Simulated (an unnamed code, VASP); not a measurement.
# W2N in two plane-wave programs, part 2 of 2

One calculation is typed for both programs; each brings its own data sets. How far apart do they land? The cell is taken from a series of runs on this material, whose earlier steps may have relaxed, scaled, displaced or heated it; both programs get it as it stands.

VASP 6.6.1 and the unnamed code.

So far: The starting structure; the unnamed code: zone-centre phonons, PBE.

## 3. VASP: zone-centre phonons, PBE

Level of this step: PBE, no spin polarisation; plane waves and PAW (N, W) (VASP).

The same cell, functional, mesh and smearing now go to VASP, with its own data sets.

Lines of VASP's logs that name or quote its potential files are left out.

The input, INCAR:

```
SYSTEM = W2N
PREC = Accurate
ENCUT = 600
EDIFF = 1E-08
NELM = 120
ISMEAR = 1
SIGMA = 0.2
LREAL = .FALSE.
ALGO = Normal
GGA = PE
NBANDS = 14
LASPH = .TRUE.
LORBIT = 11
LWAVE = .FALSE.
LCHARG = .FALSE.
ISIF = 2
IBRION = 8
GGA_COMPAT = .FALSE.
NELMDL = -8
KPAR = 2
```

The input, POSCAR:

```
W2N
1.0
    2.8908605693      0.0000000000      0.0000000000
   -1.4454302846      2.5035586918      0.0000000000
    0.0000000000      0.0000000000     29.6237063742
N W
1 2
Direct
    0.0000000000      0.0000000000      0.3375674831
    0.3333333333      0.6666666667      0.3833650572
    0.6666666667      0.3333333333      0.2917699090
```

The input, KPOINTS:

```
Automatic mesh
0
Gamma
18 18 1
0 0 0
```

PAW data sets: N and W (PBE family, release 64).

Run with:

```sh
> mpirun -np 2 vasp_std
```

Numbers of over 12 decimals in the logs are rounded to 6 here.

Log:

```text
[banner, memory and clock lines left out]
running    2 mpi-ranks, on    1 nodes
 distrk:  each k-point on    1 cores,    2 groups
 distr:  one band on    1 cores,    1 groups

 POSCAR found type information on POSCAR N W
 POSCAR found :  2 types and       3 ions
 LDA part: xc-table for (Slater+PW92), standard interpolation
 POSCAR, INCAR and KPOINTS ok, starting setup
 FFT: planning ... GRIDC
 FFT: planning ... GRID_SOFT
 FFT: planning ... GRID
 WAVECAR not read
 entering main loop
       N       E                     dE             d eps       ncg     rms          rms(c)
DAV:   1     0.125285376820E+03    0.12529E+03   -0.57994E+03  1036   0.942E+02
DAV:   2    -0.170554972944E+02   -0.14234E+03   -0.13492E+03  1824   0.192E+02
DAV:   3    -0.343924310279E+02   -0.17337E+02   -0.16918E+02  1462   0.818E+01
DAV:   4    -0.350524543717E+02   -0.66002E+00   -0.64007E+00  1476   0.181E+01
DAV:   5    -0.350780208128E+02   -0.25566E-01   -0.24949E-01  1504   0.266E+00
DAV:   6    -0.350789835774E+02   -0.96276E-03   -0.96269E-03  1586   0.429E-01
DAV:   7    -0.350790005294E+02   -0.16952E-04   -0.16953E-04  1464   0.457E-02
DAV:   8    -0.350790015156E+02   -0.98616E-06   -0.98641E-06  1610   0.637E-03    0.317E+01
DAV:   9    -0.317697174537E+02    0.33093E+01   -0.16534E+01  1494   0.288E+01    0.121E+01
DAV:  10    -0.314019405317E+02    0.36778E+00   -0.27628E+00  1370   0.130E+01    0.724E+00
DAV:  11    -0.313012344590E+02    0.10071E+00   -0.54049E-01  1462   0.588E+00    0.967E-01
DAV:  12    -0.312917117381E+02    0.95227E-02   -0.49050E-02  1326   0.166E+00    0.614E-01
DAV:  13    -0.312911270153E+02    0.58472E-03   -0.47674E-03  1448   0.482E-01    0.797E-02
DAV:  14    -0.312910041292E+02    0.12289E-03   -0.43926E-04  1322   0.160E-01    0.310E-02
[...]
DAV:  22    -0.312910895984E+02   -0.44013E-05   -0.14759E-07  1140   0.921E-04    0.233E-04
DAV:  23    -0.312910923940E+02   -0.27956E-05   -0.76387E-08  1094   0.849E-04    0.134E-04
DAV:  24    -0.312910937072E+02   -0.13132E-05   -0.38099E-08  1026   0.529E-04    0.307E-04
DAV:  25    -0.312910941407E+02   -0.43348E-06   -0.76492E-09   954   0.324E-04    0.369E-05
DAV:  26    -0.312910942691E+02   -0.12845E-06   -0.12548E-09   710   0.171E-04    0.241E-05
DAV:  27    -0.312910943462E+02   -0.77016E-07   -0.12916E-09   742   0.108E-04    0.611E-05
DAV:  28    -0.312910943672E+02   -0.21015E-07   -0.25546E-10   626   0.682E-05    0.418E-06
DAV:  29    -0.312910943724E+02   -0.51872E-08   -0.42958E-11   590   0.324E-05
   1 F= -.31291094E+02 E0= -.31292376E+02  d E =0.384393E-02
 Linear response reoptimize wavefunctions to high precision
DAV:   1    -0.312910943755E+02   -0.31037E-08   -0.76626E-12   830   0.209E-05
DAV:   2    -0.312910943754E+02    0.31832E-10    0.24939E-11   590   0.796E-06
 Linear response DOF=           4
 Linear response progress:
  Degree of freedom:   1/  4
       N       E                     dE             d eps       ncg     rms          rms(c)
RMM:   1    -0.223183739088E+00   -0.22318E+00    0.24025E-01  5841   0.323E+00
RMM:   2    -0.226739751921E+00   -0.35560E-02   -0.10105E-02  4153   0.711E-01    0.272E-01
RMM:   3    -0.227870614161E+00   -0.11309E-02   -0.14125E-03  4296   0.214E-01    0.150E-01
RMM:   4    -0.229519498497E+00   -0.16489E-02   -0.60422E-04  3898   0.158E-01    0.261E-02
RMM:   5    -0.229433539484E+00    0.85959E-04   -0.42510E-05  4619   0.427E-02    0.488E-03
RMM:   6    -0.229387551100E+00    0.45988E-04   -0.30109E-06  4692   0.902E-03    0.109E-03
RMM:   7    -0.229374059941E+00    0.13491E-04   -0.17028E-07  4785   0.190E-03    0.530E-04
RMM:   8    -0.229373441794E+00    0.61815E-06   -0.12256E-07  4855   0.558E-04    0.121E-04
RMM:   9    -0.229373692661E+00   -0.25087E-06   -0.11906E-08  4931   0.187E-04    0.497E-05
RMM:  10    -0.229373612070E+00    0.80591E-07   -0.19697E-08  4889   0.627E-05    0.153E-05
RMM:  11    -0.229373571151E+00    0.40919E-07   -0.99854E-09  4705   0.314E-05    0.605E-06
RMM:  12    -0.229373638556E+00   -0.67405E-07   -0.15458E-08  4816   0.152E-05    0.187E-06
RMM:  13    -0.229373645817E+00   -0.72609E-08   -0.49011E-10  4826   0.739E-06    0.115E-06
 first order change of Fermi-energy  -0.16204E-01
 force on displaced ion       1 direction 1 :  -2.604   0.000   0.000
 Linear response progress:
  Degree of freedom:   2/  4
       N       E                     dE             d eps       ncg     rms          rms(c)
RMM:   1    -0.265203437911E+00   -0.26520E+00    0.31507E-01  2251   0.335E+00
RMM:   2    -0.268567413100E+00   -0.33640E-02   -0.90566E-03  1702   0.697E-01    0.633E-01
RMM:   3    -0.269428459545E+00   -0.86105E-03   -0.14598E-03  1734   0.231E-01    0.402E-01
RMM:   4    -0.277284269214E+00   -0.78558E-02   -0.52525E-03  2066   0.293E-01    0.379E-01
RMM:   5    -0.271045408884E+00    0.62389E-02   -0.36406E-03  1975   0.259E-01    0.289E-02
RMM:   6    -0.270761100414E+00    0.28431E-03   -0.13204E-04  1721   0.602E-02    0.733E-03
RMM:   7    -0.270730695639E+00    0.30405E-04   -0.12132E-05  1890   0.136E-02    0.262E-03
RMM:   8    -0.270708428938E+00    0.22267E-04    0.98456E-08  1880   0.330E-03    0.115E-03
RMM:   9    -0.270706859619E+00    0.15693E-05   -0.65169E-07  1981   0.975E-04    0.214E-04
RMM:  10    -0.270706627086E+00    0.23253E-06    0.31780E-07  1922   0.331E-04    0.695E-05
RMM:  11    -0.270706749814E+00   -0.12273E-06    0.86335E-08  1911   0.148E-04    0.462E-05
RMM:  12    -0.270706793384E+00   -0.43570E-07    0.12585E-07  1828   0.134E-04    0.347E-05
RMM:  13    -0.270706798905E+00   -0.55207E-08    0.49197E-08  1880   0.139E-04    0.172E-05
 first order change of Fermi-energy   0.19882E-02
 force on displaced ion       1 direction 3 :  -0.000   0.000 -19.465
 Linear response progress:
  Degree of freedom:   3/  4
       N       E                     dE             d eps       ncg     rms          rms(c)
RMM:   1    -0.110353501400E+00   -0.11035E+00   -0.98628E-02  7845   0.201E+00
RMM:   2    -0.107926018354E+00    0.24275E-02   -0.49144E-03  7066   0.442E-01    0.204E-01
RMM:   3    -0.107001959942E+00    0.92406E-03   -0.75958E-04  7669   0.134E-01    0.121E-01
RMM:   4    -0.106454435947E+00    0.54752E-03   -0.59148E-04  7394   0.146E-01    0.171E-02
RMM:   5    -0.106479535350E+00   -0.25099E-04   -0.42426E-05  8510   0.231E-02    0.104E-02
RMM:   6    -0.106478627819E+00    0.90753E-06   -0.56653E-06  8189   0.102E-02    0.455E-03
RMM:   7    -0.106480870953E+00   -0.22431E-05   -0.63048E-07  8076   0.383E-03    0.934E-04
RMM:   8    -0.106480010488E+00    0.86047E-06   -0.65109E-08  8983   0.135E-03    0.225E-04
RMM:   9    -0.106479575188E+00    0.43530E-06    0.11015E-08  8958   0.348E-04    0.933E-05
RMM:  10    -0.106479381662E+00    0.19353E-06    0.10695E-08  8819   0.138E-04    0.197E-05
RMM:  11    -0.106479369747E+00    0.11916E-07   -0.41858E-09  9192   0.470E-05    0.625E-06
RMM:  12    -0.106479381040E+00   -0.11293E-07    0.41997E-10  8678   0.164E-05    0.253E-06
RMM:  13    -0.106479388142E+00   -0.71016E-08   -0.28180E-09  8518   0.798E-06    0.707E-07
 first order change of Fermi-energy   0.16106E-03
 force on displaced ion       2 direction 1 :  -2.878   0.002   0.002
 Linear response progress:
  Degree of freedom:   4/  4
       N       E                     dE             d eps       ncg     rms          rms(c)
RMM:   1    -0.158369269396E+00   -0.15837E+00   -0.98756E-02  1756   0.199E+00
RMM:   2    -0.155045002941E+00    0.33243E-02   -0.60166E-03  1610   0.492E-01    0.521E-01
RMM:   3    -0.155016943190E+00    0.28060E-04   -0.46852E-04  1813   0.114E-01    0.311E-01
RMM:   4    -0.157555815593E+00   -0.25389E-02   -0.23336E-03  2095   0.215E-01    0.255E-01
RMM:   5    -0.155097892583E+00    0.24579E-02   -0.13817E-03  2001   0.159E-01    0.252E-02
RMM:   6    -0.155095219042E+00    0.26735E-05   -0.38816E-05  1854   0.321E-02    0.803E-03
RMM:   7    -0.155069641572E+00    0.25577E-04   -0.54155E-06  1816   0.126E-02    0.191E-03
RMM:   8    -0.155066703242E+00    0.29383E-05   -0.35974E-07  1947   0.331E-03    0.810E-04
RMM:   9    -0.155064628975E+00    0.20743E-05   -0.26290E-07  1865   0.105E-03    0.288E-04
RMM:  10    -0.155063312747E+00    0.13162E-05    0.43668E-08  1998   0.390E-04    0.778E-05
RMM:  11    -0.155062949816E+00    0.36293E-06   -0.60960E-08  1838   0.195E-04    0.221E-05
RMM:  12    -0.155062987504E+00   -0.37688E-07   -0.16012E-07  1975   0.747E-05    0.151E-05
RMM:  13    -0.155063017255E+00   -0.29751E-07   -0.78201E-10  1870   0.605E-05    0.105E-05
RMM:  14    -0.155063052574E+00   -0.35319E-07   -0.16304E-08  1900   0.908E-05    0.474E-06
RMM:  15    -0.155063058811E+00   -0.62376E-08   -0.40077E-08  1871   0.305E-05    0.253E-06
 first order change of Fermi-energy  -0.40178E+00
 force on displaced ion       2 direction 3 :   0.000   0.000 -11.375
 Linear response finished
```

Hardware: 2 MPI ranks of Intel Xeon 6975P-C (Granite Rapids), shared host.

OUTCAR, selected parts (step 3):

```text
ion  position               nearest neighbor table
   1  0.000  0.000  0.338-   2 2.15   3 2.15   2 2.15   3 2.15   3 2.15   2 2.15
   2  0.333  0.667  0.383-   1 2.15   1 2.15   1 2.15   3 3.19   3 3.19   3 3.19
   3  0.667  0.333  0.292-   1 2.15   1 2.15   1 2.15   2 3.19   2 3.19   2 3.19

  LATTYP: Found a hexagonal cell.
 ALAT       =     2.8908605693
 C/A-ratio  =    10.2473660227

 Subroutine GETGRP returns: Found 12 space group operations
 (whereof  6 operations were pure point group operations)

The static configuration has the point symmetry C_3v.
 The point group associated with its full space group is D_3d.

 Found     37 irreducible k-points:

   k-points           NKPTS =     37   k-points in BZ     NKDIM =     37   number of bands    NBANDS=     14

   dimension x,y,z NGX =    24 NGY =   24 NGZ =  240
   dimension x,y,z NGXF=    48 NGYF=   48 NGZF=  480

   ENCUT  =  600.0 eV  44.10 Ry    6.64 a.u.   5.77  5.77 59.17*2*pi/ulx,y,z

   NELECT =      17.0000    total number of electrons

 k-points in reciprocal lattice and weights: Automatic mesh
   0.00000000  0.00000000  0.00000000       0.003
   0.05555556 -0.00000000  0.00000000       0.019
   0.11111111 -0.00000000  0.00000000       0.019
   0.16666667 -0.00000000  0.00000000       0.019
   0.22222222  0.00000000  0.00000000       0.019
   0.27777778  0.00000000  0.00000000       0.019
   0.33333333  0.00000000  0.00000000       0.019
   0.38888889 -0.00000000  0.00000000       0.019
   0.44444444  0.00000000  0.00000000       0.019
[...]
0.33333333  0.27777778  0.00000000       0.037
   0.33333333  0.33333333  0.00000000       0.006

 average (electrostatic) potential at core
       1 -73.8417       2 -49.3242       3 -49.3242

  Total       -4.6478087     -4.6478087     -0.1779768     -0.0000000      0.0000000      0.0000000
  in kB      -34.7323772    -34.7323772     -1.3299942     -0.0000000      0.0000000      0.0000000
  external PRESSURE =     -23.5982495 kB  Pullay stress =       0.0000000 kB

  energy-cutoff  :      600.00
  volume of cell :      214.40
      direct lattice vectors                 reciprocal lattice vectors
     2.890860569  0.000000000  0.000000000     0.345917756  0.199715709  0.000000000
    -1.445430285  2.503558692  0.000000000     0.000000000  0.399431419  0.000000000
     0.000000000  0.000000000 29.623706374     0.000000000  0.000000000  0.033756748

 POSITION                                       TOTAL-FORCE (eV/Angst)
 -----------------------------------------------------------------------------------
      0.00000      0.00000     10.00000         0.000000      0.000000      0.000000
     -0.00000      1.66904     11.35669         0.000000      0.000000     -0.052623
      1.44543      0.83452      8.64331        -0.000000     -0.000000      0.052623
 -----------------------------------------------------------------------------------
    total drift:                                0.000000      0.000000     -0.000002

 Eigenvectors and eigenvalues of the dynamical matrix
 ----------------------------------------------------

   1 f  =   18.782318 THz   118.012786 2PiTHz  626.510697 cm-1    77.677391 meV
             X         Y         Z           dx          dy          dz
      0.000000  0.000000 10.000000    -0.000000   -0.000000    0.981406
     -0.000000  1.669039 11.356694    -0.000000   -0.000000   -0.135726
      1.445430  0.834520  8.643306     0.000000    0.000000   -0.135726

   2 f  =    6.868752 THz    43.157640 2PiTHz  229.116896 cm-1    28.406862 meV
             X         Y         Z           dx          dy          dz
      0.000000  0.000000 10.000000    -0.773963   -0.603782   -0.000000
     -0.000000  1.669039 11.356694     0.106411    0.083013   -0.000000
      1.445430  0.834520  8.643306     0.106411    0.083013    0.000000

   3 f  =    6.868752 THz    43.157640 2PiTHz  229.116896 cm-1    28.406862 meV
             X         Y         Z           dx          dy          dz
      0.000000  0.000000 10.000000     0.603782   -0.773963   -0.000000
     -0.000000  1.669039 11.356694    -0.083013    0.106411    0.000000
      1.445430  0.834520  8.643306    -0.083013    0.106411    0.000000

   4 f  =    4.152656 THz    26.091907 2PiTHz  138.517693 cm-1    17.173997 meV
             X         Y         Z           dx          dy          dz
      0.000000  0.000000 10.000000     0.000000    0.000000   -0.000000
     -0.000000  1.669039 11.356694    -0.000000   -0.000000   -0.707107
      1.445430  0.834520  8.643306     0.000000    0.000000    0.707107

   5 f  =    2.435661 THz    15.303707 2PiTHz   81.244894 cm-1    10.073079 meV
             X         Y         Z           dx          dy          dz
      0.000000  0.000000 10.000000     0.000000    0.000000   -0.000000
     -0.000000  1.669039 11.356694    -0.557512   -0.434948   -0.000000
      1.445430  0.834520  8.643306     0.557512    0.434948   -0.000000

   6 f  =    2.435661 THz    15.303707 2PiTHz   81.244894 cm-1    10.073079 meV
             X         Y         Z           dx          dy          dz
      0.000000  0.000000 10.000000     0.000000   -0.000000   -0.000000
     -0.000000  1.669039 11.356694    -0.434948    0.557512   -0.000000
      1.445430  0.834520  8.643306     0.434948   -0.557512    0.000000

   7 f/i=    0.004610 THz     0.028963 2PiTHz    0.153760 cm-1     0.019064 meV
             X         Y         Z           dx          dy          dz
      0.000000  0.000000 10.000000    -0.047753    0.184793   -0.000000
     -0.000000  1.669039 11.356694    -0.173661    0.672032   -0.000000
      1.445430  0.834520  8.643306    -0.173661    0.672032   -0.000000

   8 f/i=    0.004610 THz     0.028963 2PiTHz    0.153760 cm-1     0.019064 meV
             X         Y         Z           dx          dy          dz
      0.000000  0.000000 10.000000     0.184793    0.047753   -0.000000
     -0.000000  1.669039 11.356694     0.672032    0.173661   -0.000000
      1.445430  0.834520  8.643306     0.672032    0.173661   -0.000000

   9 f/i=    0.008107 THz     0.050939 2PiTHz    0.270427 cm-1     0.033529 meV
             X         Y         Z           dx          dy          dz
      0.000000  0.000000 10.000000    -0.000000   -0.000000   -0.191945
     -0.000000  1.669039 11.356694    -0.000000   -0.000000   -0.693959
      1.445430  0.834520  8.643306    -0.000000   -0.000000   -0.693959

 ELASTIC MODULI CONTR FROM IONIC RELAXATION (kBar)
 Direction    XX          YY          ZZ          XY          YZ          ZX
 --------------------------------------------------------------------------------
 XX        -416.7259   -316.3947   -362.8821     -0.0000     31.4334      0.0000
 YY        -316.3947   -416.7259   -362.8821     -0.0000    -31.4334     -0.0000
 ZZ        -362.8821   -362.8821   -359.2408     -0.0000      0.0000      0.0000
 XY          -0.0000     -0.0000     -0.0000    -50.1656     -0.0000     65.2577
 YZ          31.4334    -31.4334      0.0000     -0.0000    -19.6960     -0.0000
 ZX           0.0000     -0.0000      0.0000     65.2577     -0.0000    -84.8902
 --------------------------------------------------------------------------------
```

This run has no spin polarisation, so a moment on W, if there is one, isn't seen. Its electron count is odd, so without a moment it is a metal by construction.

## 4. Side by side

Known differences besides the potentials themselves: the unnamed code cuts the interaction across the vacuum, VASP repeats the sheet without a dipole correction; the data sets hold 33 valence electrons in the unnamed code (on its PAW soft_1 files) and 17 in VASP; the cutoff is 420 eV in the unnamed code and 600 eV in VASP. Total energies have different zeros and are not compared.

The two programs side by side:

```
                  quantity  unnamed  VASP  difference
optical mode 1 to 2 (cm⁻¹)    78.1   81.2     -3.87 %
     optical mode 3 (cm⁻¹)   137.4  138.5     -0.82 %
optical mode 4 to 5 (cm⁻¹)   209.2  229.1     -8.71 %
     optical mode 6 (cm⁻¹)   614.2  626.5     -1.96 %
```

Modes are paired by rising frequency, not by their patterns, so a pair may set unlike modes beside each other; they are those without the splitting of longitudinal modes. Where the cell holds vacuum, a pressure given here is an average over it and none of the material.

## 5. Further runs

Further runs change the set-up of one program: the unnamed code's method, potentials or start, or VASP's data sets, cutoff or form of LDA. The table gives the unnamed code less VASP for each quantity, since a change that brings one quantity closer may part another.

```
                               run  optical mode 1 to 2 (%)  optical mode 3 (%)  optical mode 4 to 5 (%)  optical mode 6 (%)
                          as above                     -3.9               -0.82                     -8.7                -2.0
VASP with the data sets N and W_sv                     -1.2                -1.2                     -5.8               -0.75
```

## 6. What came out

| Property | Result |
| --- | --- |
| r.m.s. difference of the optical zone-centre modes, each program's sorted by frequency (zone-centre phonons, PBE) | 13 cm⁻¹ |
| difference in optical mode 4 to 5 (zone-centre phonons, PBE) | -8.7 % |

**Reading.** The r.m.s. difference of the optical zone-centre modes, each program's sorted by frequency is 13 cm⁻¹ (zone-centre phonons, PBE). The data sets hold unlike numbers of valence electrons (33 in the unnamed code and 17 in VASP), so part of the differences may come from the potentials. Among the rows given in per cent, the largest difference of the zone-centre phonons, PBE pair is in optical mode 4 to 5, -8.7 %. Zone-centre phonons, PBE, VASP with the data sets N and W_sv: the difference in optical mode 1 to 2 goes from -3.9 to -1.2 %; the difference in optical mode 3 goes from -0.82 to -1.2 %; the difference in optical mode 4 to 5 goes from -8.7 to -5.8 %; the difference in optical mode 6 goes from -2.0 to -0.75 %. Such differences can come from data sets, numerical settings and the points named under the comparisons, not from the functional's error against experiment.

[Lines on the potential files, build, host, timing and source positions are cut from VASP's logs without a mark.]

[Logs are printed without paths, hosts, clocks, repeated set-up lines and the standing remarks that a program may print on its own settings, such as how far it seeks lower states.]

[Hosts, paths, dates, database ids (printed as entryN), source tags and the programs' standing remarks are cut or masked in the printed files.]

[VASP runs that did not converge can be left out without a line of their own.]
